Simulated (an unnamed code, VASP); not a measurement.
## SnGeH2 in VASP and in the unnamed code

```xyz
4
Lattice="4.5401 0.0000 0.0000 -2.2701 3.9319 0.0000 0.0000 0.0000 32.0000" Properties=species:S:1:pos:R:3 pbc="T T T"
Ge    0.0000    2.6212   16.3559
Sn    2.2701    1.3106   15.6393
H     0.0000    2.6212   17.9142
H     2.2701    1.3106   13.9005
```

Change from the starting cell: biaxial strain +0.040, atoms relaxed.

Alike in both runs: functional PBE; dispersion D3(BJ); k mesh 9 × 9 × 1; occupations gaussian, width 0.02 eV; no spin polarisation.

The unnamed code relaxed the structure, and its values are those at the end. VASP's run is a single point on that final structure, the one shown.

|  | VASP | unnamed code |
| --- | --- | --- |
| version | VASP 6.6.1 | unnamed code |
| potentials or method | VASP PAW PBE potentials, release 64 (Ge_d, Sn_d, H) | scalar-relativistic, plane waves, PAW |
| plane-wave cutoff (eV) | 520 | 420 |
| valence electrons in the cell | 30 | 30 |

|  | VASP | unnamed code | unnamed code less VASP |
| --- | --- | --- | --- |
| gap on the k mesh at the Fermi level (eV) | 0.22 | 0.22 | +0.001 |
| least direct gap on the mesh (eV) | 0.22 | 0.22 | +0.001 |
| rms of the force components (eV/Å) | 0.014 | 0.001 | -0.0129 |

The functional is the same, so the differences come from potentials, cutoffs and numerics. The unnamed code warned: «stress_scf_threshold_loose».

Caveats: spin-orbit coupling is left out, which moves the levels of the heavy elements.
